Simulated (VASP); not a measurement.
# B2SbAs (P-4m2) in VASP: single point with PBE-based screened hybrid with 20 % exact exchange

Aim: the single point of B2SbAs with PBE-based screened hybrid with 20 % exact exchange.

All numbers are computed with VASP 6.6.1; they aren't measurements. Logs are shortened: lines on timing, memory, paths and dates and some standing lists are left out, and cuts for length are marked.

### 1 The cell of the first run

The structure is tetragonal, space group P-4m2 (No. 115). The conventional cell has a = 3.547 Å, b = 3.547 Å, c = 5.034 Å, α = 90.00°, β = 90.00°, γ = 90.00°. Within 2.8 Å of As (site symmetry -4m2) lie 4 B at 2.12 Å. B (site symmetry 2mm) has 2 As at 2.12 Å and 2 Sb at 2.23 Å within 2.8 Å. Sb (site symmetry -4m2) has 4 B at 2.23 Å within 3.0 Å.

### 2 Single point, PBE-based screened hybrid with 20 % exact exchange

Input file POSCAR:

```
B2SbAs
1.0
    3.5470589567      0.0000000000      0.0000000000
    0.0000000000      3.5470589567      0.0000000000
    0.0000000000      0.0000000000      5.0342303798
As B Sb
1 2 1
Direct
    0.0000000000      0.0000000000      0.0000000000
    0.0000000000      0.5000000000      0.7698922564
    0.5000000000      0.0000000000      0.2301077436
    0.5000000000      0.5000000000      0.5000000000
```

Input file INCAR.step1:

```
PREC = Accurate ; ENCUT = 420
EDIFF = 1E-5 ; ISMEAR = 0
SIGMA = 0.01 ; LREAL = F
LASPH = T ; NELM = 120
ALGO = Normal ; ISIF = 2
LWAVE = T ; LCHARG = F
GGA = PE ; NBANDS = 16
GGA_COMPAT = F
```

Input file INCAR.step2:

```
PREC = Accurate ; ENCUT = 420
EDIFF = 1E-6 ; ISMEAR = 0
SIGMA = 0.01 ; LREAL = F
LASPH = T ; NELM = 120
ALGO = Normal ; ISIF = 2
LWAVE = F ; LCHARG = F
GGA = PE ; LHFCALC = T
AEXX = 0.2 ; HFSCREEN = 0.2078
PRECFOCK = Normal ; ISTART = 1
NBANDS = 16 ; GGA_COMPAT = F
```

Input file KPOINTS:

```
regular mesh
0
Gamma
  4 4 2
```

Potentials or basis: VASP PAW PBE potentials, release 64 (As, B, Sb).

The run is started by

```sh
> cat potpaw_PBE.64/As/POTCAR potpaw_PBE.64/B/POTCAR potpaw_PBE.64/Sb/POTCAR > POTCAR
> cp INCAR.step1 INCAR
> mpirun -np 1 vasp_std > vasp.out
> cp INCAR.step2 INCAR
> mpirun -np 1 vasp_std > vasp.out
```

OUTCAR:

```text
PREC = Accurate
   ENCUT = 420
   EDIFF = 1E-6
   ISMEAR = 0
   LREAL = F
   LASPH = T
   NELM = 120
   ISIF = 2
   GGA = PE
   LHFCALC = T
   AEXX = 0.2
   HFSCREEN = 0.2078
   PRECFOCK = Normal
   ISTART = 1

 ion  position               nearest neighbor table
   1  0.000  0.000  0.000-   2 2.12   3 2.12   2 2.12   3 2.12
   2  0.000  0.500  0.770-   1 2.12   1 2.12   4 2.23   4 2.23
   3  0.500  0.000  0.230-   1 2.12   1 2.12   4 2.23   4 2.23
   4  0.500  0.500  0.500-   2 2.23   3 2.23   3 2.23   2 2.23

  LATTYP: Found a simple tetragonal cell.
 ALAT       =     3.5470589567
 C/A-ratio  =     1.4192688763

  Lattice vectors:

 A1 = (   3.5470589567,   0.0000000000,   0.0000000000)
 A2 = (   0.0000000000,   3.5470589567,   0.0000000000)
 A3 = (   0.0000000000,   0.0000000000,   5.0342303798)

Analysis of symmetry for initial positions (statically):
=====================================================================
 Subroutine PRICEL returns:
 Original cell was already a primitive cell.

 Routine SETGRP: Setting up the symmetry group for a
 simple tetragonal supercell.

 Subroutine GETGRP returns: Found  8 space group operations
 (whereof  8 operations were pure point group operations)
 out of a pool of 16 trial point group operations.

The static configuration has the point symmetry D_2d.

Analysis of symmetry for dynamics (positions and initial velocities):
=====================================================================
 Subroutine PRICEL returns:
 Original cell was already a primitive cell.

 Routine SETGRP: Setting up the symmetry group for a
 simple tetragonal supercell.

 Subroutine GETGRP returns: Found  8 space group operations
 (whereof  8 operations were pure point group operations)
 out of a pool of 16 trial point group operations.

The dynamic configuration has the point symmetry D_2d.

 Subroutine INISYM returns: Found  8 space group operations
 (whereof  8 operations are pure point group operations),
 and found     1 'primitive' translations

----------------------------------------------------------------------------------------

                                     Primitive cell

  volume of cell :      63.3388

  direct lattice vectors                    reciprocal lattice vectors
     3.547058957  0.000000000  0.000000000     0.281923704  0.000000000  0.000000000
     0.000000000  3.547058957  0.000000000     0.000000000  0.281923704  0.000000000
     0.000000000  0.000000000  5.034230380     0.000000000  0.000000000  0.198640095

  length of vectors
     3.547058957  3.547058957  5.034230380     0.281923704  0.281923704  0.198640095

  position of ions in fractional coordinates (direct lattice)
     0.000000000  0.000000000  0.000000000
     0.000000000  0.500000000  0.769892256
     0.500000000  0.000000000  0.230107744
     0.500000000  0.500000000  0.500000000

  ion indices of the primitive-cell ions
   primitive index   ion index
                 1           1
                 2           2
                 3           3
                 4           4

----------------------------------------------------------------------------------------

 KPOINTS: regular mesh

Automatic generation of k-mesh.
 Grid dimensions read from file:
 generate k-points for:    4    4    2

 Generating k-lattice:

  Cartesian coordinates                     Fractional coordinates (reciprocal lattice)
     0.070480926  0.000000000  0.000000000     0.250000000  0.000000000  0.000000000
     0.000000000  0.070480926  0.000000000     0.000000000  0.250000000  0.000000000
     0.000000000  0.000000000  0.099320047     0.000000000  0.000000000  0.500000000

  Length of vectors
     0.070480926  0.070480926  0.099320047

  Shift w.r.t. Gamma in fractional coordinates (k-lattice)
     0.000000000  0.000000000  0.000000000

 Subroutine IBZKPT returns following result:
 ===========================================

 Found     12 irreducible k-points:

 Following reciprocal coordinates:
            Coordinates               Weight
  0.000000  0.000000  0.000000      1.000000
  0.250000  0.000000  0.000000      4.000000
  0.500000  0.000000  0.000000      2.000000
  0.250000  0.250000  0.000000      4.000000
  0.500000  0.250000  0.000000      4.000000
  0.500000  0.500000  0.000000      1.000000
  0.000000  0.000000  0.500000      1.000000
  0.250000  0.000000  0.500000      4.000000
  0.500000  0.000000  0.500000      2.000000
  0.250000  0.250000  0.500000      4.000000
  0.500000  0.250000  0.500000      4.000000
  0.500000  0.500000  0.500000      1.000000
   k-points           NKPTS =     12   k-points in BZ     NKDIM =     32   number of bands    NBANDS=     16
   number of dos      NEDOS =    301   number of ions     NIONS =      4
   total plane-waves  NPLWV =  20736
   dimension x,y,z NGX =    24 NGY =   24 NGZ =   36
   dimension x,y,z NGXF=    48 NGYF=   48 NGZF=   72
   ions per type =               1   2   1
   NGX,Y,Z   is equivalent  to a cutoff of  11.25, 11.25, 11.89 a.u.
   NGXF,Y,Z  is equivalent  to a cutoff of  22.50, 22.50, 23.78 a.u.
 SYSTEM =  unknown system
   PREC   = accura    normal or accurate (medium, high low for compatibility)
   ISTART =      1    job   : 0-new  1-cont  2-samecut
   ICHARG =      0    charge: 1-file 2-atom 10-const
   ISPIN  =      1    spin polarized calculation?
   LNONCOLLINEAR =      F non collinear calculations
   LSORBIT =      F    spin-orbit coupling
   LASPH  =      T    aspherical Exc in radial PAW
   ENCUT  =  420.0 eV  30.87 Ry    5.56 a.u.   5.93  5.93  8.41*2*pi/ulx,y,z
   NELM   =    120;   NELMIN=  2; NELMDL=  0     # of ELM steps
   EDIFF  = 0.1E-05   stopping-criterion for ELM
   LREAL  =      F    real-space projection
   EDIFFG = 0.1E-04   stopping-criterion for IOM
   NSW    =      0    number of steps for IOM
   IBRION =     -1    ionic relax: 0-MD 1-quasi-New 2-CG
   NFREE  =      0    steps in history (QN), initial steepest desc. (CG)
   ISIF   =      2    stress and relaxation
   ISYM   =      3    0-nonsym 1-usesym 2-fastsym
   POTIM  = 0.5000    time-step for ionic-motion
   TEBEG  =    0.0;   TEEND  =   0.0 temperature during run
   PSTRESS=    0.0 pullay stress
   NELECT =      16.0000    total number of electrons
   NUPDOWN=      -1.0000    fix difference up-down
   EMIN   =  10.00;   EMAX   =-10.00  energy-range for DOS
   EFERMI =   0.00;   METHOD = LEGACY
   ISMEAR =     0;   SIGMA  =   0.01  broadening in eV -4-tet -1-fermi 0-gaus
   EFERMI_NEDOS =   21; number of points for ismear=-14 and -15
   IALGO  =     38    algorithm
   IMIX   =      1    mixing-type and parameters
     AMIX     =   0.40;   BMIX     =  1.00
     AMIX_MAG =   1.60;   BMIX_MAG =  1.00
  volume/ion in A,a.u.               =      15.83       106.86
  Fermi-wavevector in a.u.,A,eV,Ry     =   1.034884  1.955647 14.571624  1.070984
  Thomas-Fermi vector in A             =   2.169200
   LORBIT       =      0    0 simple, 1 ext, 2 COOP (PROOUT), +10 PAW based schemes
   GGA     = PE    functional components
   LHFCALC =     T    Hartree Fock is set to
   PRECFOCK=normal    Normal, Fast or Accurate (Low or Medium for compatibility)
   ENCUT4O =  -1.0   cutoff for four orbital integrals eV
   NKREDX  =     1    reduce k-point grid by
   NKREDY  =     1    reduce k-point grid by
   NKREDZ  =     1    reduce k-point grid by
   AEXX    =    0.2000 exact exchange contribution
   HFSCREEN=    0.2078 screening length (either q_TF or 0.3 A-1)
   HFSCREENC=   0.2078 screening length for correlation (either q_TF or 0.3 A-1)
   ENCUTFOCK=  -1.0 apply spherical cutoff to Coloumb kernel
   IVDW    =     0    specifies the selected vdW correction
   LEPSILON=     F    determine dielectric tensor
   LRPA    =     F    only Hartree local field effects (RPA)
 non-spin polarized calculation
 Gauss-broadening in eV      SIGMA  =   0.01
  energy-cutoff  :      420.00
  volume of cell :       63.34
 maximum number of plane-waves:      1272
 NGX is ok and might be reduce to    24
  NGX = 18; NGY = 18; NGZ = 28

 number of electron      15.9999999 magnetization

 Free energy of the ion-electron system (eV)
  ---------------------------------------------------
  ext. energy  EPLUGINS =         0.00000000
  ---------------------------------------------------
  free energy    TOTEN  =       -24.01850892 eV

  energy without entropy =      -24.01850892  energy(sigma->0) =      -24.01850892

 E-fermi :   6.7964     XC(G=0):  -8.9000

 val. band max:        6.7475068690   @ k =   0.0000   0.0000   0.0000
 cond. band min:       8.1266605848   @ k =   0.0000   0.0000   0.0000
 fundamental gap:      1.3791537158
 Fermi energy:         6.7964424126

 k-point     1 :       0.0000    0.0000    0.0000
  band No.  band energies     occupation
      1      -9.0606      2.00000
      2      -4.4682      2.00000
      3      -2.3797      2.00000
      4       2.4135      2.00000
      5       2.4135      2.00000
      6       6.6518      2.00000
[... 8 lines left out ...]
     15      15.8089      0.00000
     16      17.9736      0.00000

 k-point     2 :       0.2500    0.0000    0.0000
  band No.  band energies     occupation
      1      -8.4045      2.00000
      2      -4.5230      2.00000
      3      -1.9807      2.00000
      4       0.6479      2.00000
      5       2.9825      2.00000
      6       3.4087      2.00000
[... 8 lines left out ...]
     15      15.8702      0.00000
     16      16.5935      0.00000

 k-point     3 :       0.5000    0.0000    0.0000
  band No.  band energies     occupation
      1      -7.0627      2.00000
      2      -5.7650      2.00000
      3      -0.3982      2.00000
      4       0.0001      2.00000
      5       1.5316      2.00000
      6       1.5388      2.00000
[... 8 lines left out ...]
     15      14.0660      0.00000
     16      14.7025      0.00000
[... 134 lines left out ...]
 k-point    11 :       0.5000    0.2500    0.5000
  band No.  band energies     occupation
      1      -6.2648      2.00000
      2      -4.5669      2.00000
      3      -1.9409      2.00000
      4      -1.8929      2.00000
      5       1.5569      2.00000
      6       2.5523      2.00000
[... 8 lines left out ...]
     15      15.3087      0.00000
     16      16.3168      0.00000

 k-point    12 :       0.5000    0.5000    0.5000
  band No.  band energies     occupation
      1      -5.4759      2.00000
      2      -3.1504      2.00000
      3      -1.9770      2.00000
      4      -1.9770      2.00000
      5       1.1536      2.00000
      6       1.1536      2.00000
[... 8 lines left out ...]
     15      13.6253      0.00000
     16      14.3085      0.00000

------------------------ aborting loop because EDIFF is reached ----------------------------------------

  FORCE on cell =-STRESS in cart. coord.  units (eV):
  Direction    XX          YY          ZZ          XY          YZ          ZX
  --------------------------------------------------------------------------------------
  -------------------------------------------------------------------------------------
  Total       -0.0766153     -0.0766153     -0.6843665      0.0000000      0.0000000      0.0000000
  in kB       -1.9380102     -1.9380102    -17.3112900      0.0000000      0.0000000      0.0000000
  external PRESSURE =      -7.0624368 kB  Pullay stress =       0.0000000 kB

 VOLUME and BASIS-vectors are now :
 -----------------------------------------------------------------------------
  energy-cutoff  :      420.00
  volume of cell :       63.34
      direct lattice vectors                 reciprocal lattice vectors
     3.547058957  0.000000000  0.000000000     0.281923704  0.000000000  0.000000000
     0.000000000  3.547058957  0.000000000     0.000000000  0.281923704  0.000000000
     0.000000000  0.000000000  5.034230380     0.000000000  0.000000000  0.198640095

 POSITION                                       TOTAL-FORCE (eV/Angst)
 -----------------------------------------------------------------------------------
      0.00000      0.00000      0.00000         0.000000      0.000000      0.000000
      0.00000      1.77353      3.87581         0.000000      0.000000      0.017553
      1.77353      0.00000      1.15842         0.000000      0.000000     -0.017553
      1.77353      1.77353      2.51712         0.000000     -0.000000      0.000000
 -----------------------------------------------------------------------------------
    total drift:                               -0.000000      0.000000     -0.000001

  FREE ENERGIE OF THE ION-ELECTRON SYSTEM (eV)
  ---------------------------------------------------
  free  energy   TOTEN  =       -24.0185089187 eV

  energy  without entropy=      -24.0185089187  energy(sigma->0) =      -24.01850892
```

It took 4.8 min on 1 thread of Intel Xeon 8481C, shared host; peak memory 0.27 GiB.

Results:

```yaml
Free_energy: -24.0185 eV
Pressure: -0.7 GPa
Largest_force: 0.018 eV/Å
Band_gap_on_the_k_mesh: 1.38 eV
```

Forces on the atoms (eV/Å):
```
As   0.000  0.000  0.000
B    0.000  0.000  0.018
B    0.000  0.000 -0.018
Sb   0.000  0.000  0.000
```

Caveat: the k points lie up to 0.62 Å⁻¹ apart; the PAW data sets were made with another functional, which shifts forces and pressure a little; spin-orbit coupling is left out, which moves the levels of the heavy elements.
